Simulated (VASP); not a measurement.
```
CELL_PARAMETERS angstrom
      0.00000     3.26651     3.25270
      3.25905     0.00000     3.25270
      3.25905     3.26651     0.00000
ATOMIC_POSITIONS crystal
  Sn 0.00000 0.00000 0.00000
  Sn 0.23661 0.26339 0.26339
```

The base run (VASP): PBE GGA, plane waves, VASP's PBE PAW potentials (set 64). Numerical set-up: 400 eV cut-off, 6×6×6 Γ-centred mesh, Gaussian smearing of 0.050 eV, potentials Sn_d.

One setting is varied; ΔE counts from the most expensive setting. The base run took about 20 core-seconds. Costs are core time on shared hosts, one run each; read them as rough ratios.

Pressures at a finite cut-off, here 400 eV, hold a Pulay part, which wasn't tested here.

```csv
setting,cost over the base run,electronic steps,ΔE (meV/atom),pressure (GPa)
"KGAMMA = .TRUE., KSPACING = 0.8, KPOINTS file removed",about 1/4,13,281.7,4.46
"KGAMMA = .FALSE., KSPACING = 0.5, KPOINTS file removed",within a factor of 2,12,4.3,2.71
base run,reference,12,16.9,2.70
"KGAMMA = .TRUE., KSPACING = 0.3, KPOINTS file removed",within a factor of 2,12,16.9,2.70
"KGAMMA = .TRUE., KSPACING = 0.25, KPOINTS file removed",within a factor of 2,12,8.0,2.71
"KGAMMA = .TRUE., KSPACING = 0.16, KPOINTS file removed",about 5 times,12,0.0,2.65
```

Left out are runs that failed, have no time on record or changed the cell.

The compound is Sn in the diamond structure, grey tin, stable below 13 °C. The cell was not relaxed at this level, it is distorted from the ideal structure.
